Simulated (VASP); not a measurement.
A (110) film of GaN (zinc blende) is held to a substrate: the a axis is strained and b keeps its length, while the normal axis and the ions relax (no surfaces; a periodic cell). The unstrained cell:

```cif
data_Ga2N2
_chemical_formula_sum 'Ga2 N2'
_space_group_name_H-M_alt 'P 1'
_space_group_IT_number 1
_cell_length_a 4.46339
_cell_length_b 3.15716
_cell_length_c 3.15716
_cell_angle_alpha 90.000
_cell_angle_beta 90.000
_cell_angle_gamma 90.000
loop_
_space_group_symop_operation_xyz
  'x, y, z'
loop_
_atom_site_label
_atom_site_type_symbol
_atom_site_fract_x
_atom_site_fract_y
_atom_site_fract_z
_atom_site_occupancy
Ga1 Ga 0.00000 0.00000 0.00000 1
Ga2 Ga 0.50000 0.50000 0.50000 1
N1 N 0.25000 0.00000 0.50000 1
N2 N 0.75000 0.50000 0.00000 1
```

Computed with LDA (Ceperley-Alder, Perdew-Zunger), VASP's LDA PAW potentials (set 64) (plane waves; VASP). The films relaxed at 620 eV, and energies and bands are at 520 eV on a 5×7×7 Γ-centred mesh. The normal strain counts from the bulk cell relaxed at the lower cut-off; gaps come from mesh and path in this cell's own zone, into which the crystal's zone is folded, and 0.00 means none. mBJ runs use the same cells.

| strain along a (%) | strain along the normal (%) | E over the lowest row (meV/atom) | gap, LDA (eV) | gap, mBJ (eV) |
|---|---|---|---|---|
| -2 | ? | ? | ? | ? |
| -1 | +0.33 | 0.0 | 1.94 | 3.04 |
| +1 | ? | ? | ? | ? |
| +2 | -0.86 | 2.3 | 1.79 | 2.90 |

Some entries are withheld; supply them.

- +1, strain along the normal (%): -0.48
- +1, E over the lowest row (meV/atom): 0.0
- +1, gap, LDA (eV): 1.86
- +1, gap, mBJ (eV): 2.97
- -2, strain along the normal (%): +0.78
- -2, E over the lowest row (meV/atom): 2.3
- -2, gap, LDA (eV): 1.94
- -2, gap, mBJ (eV): 3.03

Runs of the series that failed, ran out of time, didn't relax or are held back are left out.

The compound is GaN in the zinc blende structure, a metastable form; wurtzite is the usual one.
